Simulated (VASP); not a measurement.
A convergence study with VASP on CoSi$_{2}$ (fluorite): one setting is varied, all else stays as given below, so the limit is that of these other settings.

```
CELL_PARAMETERS angstrom
      0.00000     2.68000     2.68000
      2.68000     0.00000     2.68000
      2.68000     2.68000     0.00000
ATOMIC_POSITIONS crystal
  Co 0.00000 0.00000 0.00000
  Si 0.25000 0.25000 0.25000
  Si 0.75000 0.75000 0.75000
```

All values below come from PBE GGA, VASP's PBE PAW potentials (set 64) (plane waves; VASP). The tightest run used: 550 eV cut-off, 19×19×19 Γ-centred mesh, first-order Methfessel-Paxton smearing of 0.10 eV, potentials Co Si.

**Question.** The settings run are 1×1×1 mesh; 2×2×2 mesh; 3×3×3 mesh; 4×4×4 mesh; 5×5×5 mesh; 6×6×6 mesh; 7×7×7 mesh; 8×8×8 mesh; 9×9×9 mesh; 10×10×10 mesh; 11×11×11 mesh; 12×12×12 mesh; 13×13×13 mesh; 14×14×14 mesh; 15×15×15 mesh; 16×16×16 mesh; 17×17×17 mesh; 18×18×18 mesh; 19×19×19 mesh. From which on does the stress (every component) stay within 0.2 GPa of the tightest run?

**Answer.** From 6×6×6 mesh on: it is off by 0.03 there and by no more than 0.2 in any finer run, while 5×5×5 mesh is off by 0.39.
```tsv
setting	E (eV/atom)	pressure (GPa)	irreducible k-points	difference judged (GPa)
1×1×1 mesh	0.9210	111.17	1	111.36
2×2×2 mesh	-6.2026	-3.84	3	3.65
3×3×3 mesh	-6.3672	-0.48	4	0.29
4×4×4 mesh	-6.4348	-0.60	8	0.41
5×5×5 mesh	-6.4226	0.20	10	0.39
6×6×6 mesh	-6.4282	-0.16	16	0.03
7×7×7 mesh	-6.4336	-0.17	20	0.02
8×8×8 mesh	-6.4312	-0.20	29	0.01
9×9×9 mesh	-6.4298	-0.08	35	0.11
10×10×10 mesh	-6.4321	-0.21	47	0.02
11×11×11 mesh	-6.4321	-0.26	56	0.08
12×12×12 mesh	-6.4318	-0.19	72	0.00
13×13×13 mesh	-6.4303	-0.19	84	0.00
14×14×14 mesh	-6.4315	-0.17	104	0.02
15×15×15 mesh	-6.4312	-0.21	120	0.02
16×16×16 mesh	-6.4313	-0.18	145	0.01
17×17×17 mesh	-6.4311	-0.19	165	0.00
18×18×18 mesh	-6.4315	-0.19	195	0.00
19×19×19 mesh	-6.4316	-0.19	220	0.00
```

VASP warned of too few bands at 1×1×1 mesh.

Left out are rungs that failed or repeat a setting and relaxations that didn't move; long series are thinned to 24 rows.

The compound is CoSi2 in the fluorite structure. The cell was not relaxed at this level. The run is not spin-polarised, so no magnetic state was tried. The electron count is odd and the run is not spin-polarised, which forces a metal.
